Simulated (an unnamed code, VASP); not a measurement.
# Cross-check of SnO between VASP and the unnamed code, part 2 of 2

One calculation is typed for both programs; each brings its own data sets and cutoff. How far apart do they land? The cell is generated by rule, not measured, and may not be a known phase. The cell is taken from a series of runs on this material, whose earlier steps may have relaxed or scaled it; both programs get it as it stands.

VASP 6.6.1 and the unnamed code.

So far. Step 5 (unnamed code: single point, PBEsol): The run ends at a pressure of 0.10 GPa, with forces up to 0.33 eV/Å.

### Step 6. VASP: single point, PBEsol (continued)

Level of this step: PBEsol; plane waves and PAW (Sn_d, O); invented cell (VASP).

Numbers of over 12 decimals in the logs are rounded to 6 here.

Parts of OUTCAR (step 6):

```text
  Total       -0.0047002      0.0153542      0.0153542      0.0000000     -0.0147770      0.0000000
  in kB       -0.2575976      0.8414918      0.8414918      0.0000000     -0.8098625      0.0000000
  external PRESSURE =       0.4751287 kB  Pullay stress =       0.0000000 kB

 POSITION                                       TOTAL-FORCE (eV/Angst)
 -----------------------------------------------------------------------------------
      0.00000      0.00762      0.00762         0.000000      0.230856      0.230856
      1.54028      1.48371      1.48371         0.000000     -0.230856     -0.230856
 -----------------------------------------------------------------------------------
    total drift:                               -0.000000      0.000379      0.000381

  FREE ENERGIE OF THE ION-ELECTRON SYSTEM (eV)
  ---------------------------------------------------
  free  energy   TOTEN  =       -10.6513224205 eV

  energy  without entropy=      -10.6512038350  energy(sigma->0) =      -10.65128289

[... 2 parts as in an earlier step ...]

[... 1 further part left out ...]
[key lines of the parts left out:]
E-fermi :   8.6660
```

The run ends at a pressure of 0.05 GPa, with forces up to 0.33 eV/Å.

### Step 7. Side by side

The two programs side by side:

```
      quantity  unnamed  VASP  difference
pressure (GPa)    0.10  0.05       +0.05
```

Forces (eV/Å; atoms numbered as in POSCAR):

```
atom        unnamed x, y, z           VASP x, y, z
 Sn1    0.000, 0.236, 0.236    0.000, 0.231, 0.231
  O2  0.000, -0.236, -0.236  0.000, -0.231, -0.231
```

The forces differ by 4.0 meV/Å r.m.s., which is 2.1 % of the r.m.s. force of 0.19 eV/Å (both taken over all components).

### Step 8. VASP: single point, PBEsol

With cell and atoms fixed, the geometry can't cause a difference; cores, projectors, grids and the points listed under the comparison can.

File INCAR:

```
SYSTEM = SnO
PREC = Accurate
ENCUT = 600
EDIFF = 1E-06
NELM = 120
ISMEAR = 1
SIGMA = 0.15
LREAL = .FALSE.
ALGO = Normal
GGA = PS
NBANDS = 16
LORBIT = 11
LWAVE = .FALSE.
LCHARG = .FALSE.
ISIF = 2
LASPH = .TRUE.
GGA_COMPAT = .FALSE.
KPAR = 2
```

File POSCAR:

```
SnO
1.0
    3.0805550157      0.0000000000      0.0000000000
    0.0000000000      3.0805550157      0.0000000000
    0.0000000000      0.0000000000      3.0805550157
Sn O
1 1
Direct
    0.0000000000      0.0043310141      0.0043310141
    0.5000000000      0.4678645735      0.4678645735
```

File KPOINTS:

```
Automatic mesh
0
Gamma
12 12 12
0 0 0
```

Potentials, in the order of the species: Sn_d and O (PBE family, release 64).

On the command line:

```console
mpirun -np 2 vasp_std
```

What it wrote:

```text
[... set-up lines as in an earlier step ...]
 entering main loop
       N       E                     dE             d eps       ncg     rms          rms(c)
DAV:   1     0.148052579957E+03    0.14805E+03   -0.11431E+04  9992   0.214E+03
DAV:   2    -0.368712490903E+00   -0.14842E+03   -0.14239E+03 11064   0.441E+02
DAV:   3    -0.120491384637E+02   -0.11680E+02   -0.11636E+02 11016   0.103E+02
DAV:   4    -0.122741201774E+02   -0.22498E+00   -0.22494E+00 11848   0.153E+01
[...]
DAV:  11    -0.106812672567E+02    0.63819E-05   -0.10454E-04 12696   0.179E-01    0.200E-02
DAV:  12    -0.106812611218E+02    0.61350E-05   -0.16467E-05 12520   0.528E-02    0.289E-03
DAV:  13    -0.106812612667E+02   -0.14499E-06   -0.15512E-06  6752   0.120E-02
   1 F= -.10681261E+02 E0= -.10681228E+02  d E =-.101053E-03
```

Hardware: 2 MPI ranks of Intel Xeon Platinum 8488C (Sapphire Rapids), shared host.

From OUTCAR (step 8):

```text
  Total        0.0063610      0.0701140      0.0701140      0.0000000     -0.0419049      0.0000000
  in kB        0.3486157      3.8426274      3.8426274      0.0000000     -2.2966182      0.0000000
  external PRESSURE =       2.6779568 kB  Pullay stress =       0.0000000 kB

 POSITION                                       TOTAL-FORCE (eV/Angst)
 -----------------------------------------------------------------------------------
      0.00000      0.01334      0.01334         0.000000      0.387980      0.387980
      1.54028      1.44128      1.44128         0.000000     -0.387980     -0.387980
 -----------------------------------------------------------------------------------
    total drift:                               -0.000000      0.000529      0.000530

  FREE ENERGIE OF THE ION-ELECTRON SYSTEM (eV)
  ---------------------------------------------------
  free  energy   TOTEN  =       -10.6812612667 eV

  energy  without entropy=      -10.6811602138  energy(sigma->0) =      -10.68122758

[... 2 parts as in an earlier step ...]

[... 1 further part left out ...]
[key lines of the parts left out:]
E-fermi :   8.6849
```

The run ends at a pressure of 0.27 GPa, with forces up to 0.55 eV/Å.

### Step 9. The unnamed code: single point, PBEsol

The same cell, functional, mesh and smearing now go to the unnamed code, which takes its cutoff from its data sets.

The cell is taken from a series of runs on this material, whose earlier steps may have relaxed or scaled it; both programs get it as it stands.

File input.yaml:

```yaml
crystal:
  lattice:
    - [3.0805550157, 0.0, 0.0]
    - [0.0, 3.0805550157, 0.0]
    - [0.0, 0.0, 3.0805550157]
  atoms:
    - { symbol: Sn, position: [0.0, 0.0043310141, 0.0043310141] }
    - { symbol: O, position: [0.5, 0.4678645735, 0.4678645735] }
kpoints:
  mp_grid: { grid: [12, 12, 12] }
hamiltonian:
  xc: pbesol
scf:
  occupations: { method: methfessel_paxton, width: 0.15 }
output:
  forces: true
  stress: true
  eigenvalues: true
```

On the command line:

```console
dft run input.yaml --threads 4 --pin off --max-ram 7168MiB --backend cpu --events-out ev --progress --plain --runs-dir out
```

What it wrote:

```text
[...]
Crystal: 2 atoms, lattice volume = 29.234 Å³
Basis set: ecut = 420 eV, 587 PW (Γ), exchange–correlation on 48×48×48 points (8 copies of the dense FFT grid, shifted against one another)
Bands: 14, of which v1, the nominal top of the filled ones, is band 10 counted from 1 (9 counted from 0)
Symmetry: 4 space group operations
[...]
k-points: 301 of 1728 (time reversal used)
[...]
--- Band table (eV; the first three rows and the last of 301) ---
  k-point 0: bands = [... 6 lower, 4.4934, 9.2207, 9.2461, 9.2878, 19.2921, 19.6499, 20.2791, 20.6571]
  k-point 1: bands = [... 6 lower, 4.3886, 9.2691, 9.2792, 9.3305, 18.4037, 19.5836, 20.2331, 20.6895]
  k-point 2: bands = [... 6 lower, 4.0962, 9.3801, 9.4031, 9.4669, 16.9360, 19.6756, 20.0927, 20.7241]
  k-point 300: bands = [... 6 lower, 8.2851, 8.3082, 8.4243, 10.8747, 11.8221, 11.9984, 12.0065, 24.4134]
[key lines of the parts left out:]
SCF converged after 6 iterations
Free energy (F): -6509.263363 eV
Fermi energy:    12.072999 eV
P = ⅓ Tr σ = 0.3117 GPa (3.117 kbar)
```

Elapsed: 2.4 s, on 4 threads of Arm Neoverse V2, shared host.

The run ends at a pressure of 0.31 GPa, with forces up to 0.56 eV/Å.

### Step 10. Differences

Both answers:

```
      quantity  unnamed  VASP  difference
pressure (GPa)    0.31  0.27       +0.04
```

Forces (eV/Å; atoms numbered as in POSCAR):

```
atom        unnamed x, y, z           VASP x, y, z
 Sn1    0.000, 0.396, 0.396    0.000, 0.388, 0.388
  O2  0.000, -0.396, -0.396  0.000, -0.388, -0.388
```

The forces differ by 6.5 meV/Å r.m.s., which is 2.1 % of the r.m.s. force of 0.32 eV/Å (both taken over all components).

### Step 11. Results

* r.m.s. force difference (single point, PBEsol): 2.0 meV/Å
* r.m.s. force difference (single point, PBEsol): 4.0 meV/Å
* r.m.s. force difference (single point, PBEsol): 2.1 % of the r.m.s. force

The r.m.s. force difference is 2.1 % of the r.m.s. force (single point, PBEsol), within the 3 % picked in this series as the mark of a large difference. 5 further runs on this material are not shown. Differences of this kind measure data sets and numerical settings, not the functional's error against experiment.

[Lines on the potential files, build, host, timing and source positions are cut from VASP's logs without a mark.]

[Logs are printed without paths, hosts, clocks, repeated set-up lines and the standing remarks that a program may print on its own settings, such as how far it seeks lower states.]

[Hosts, paths, dates, database ids (printed as entryN), source tags and the programs' standing remarks are cut or masked in the printed files.]
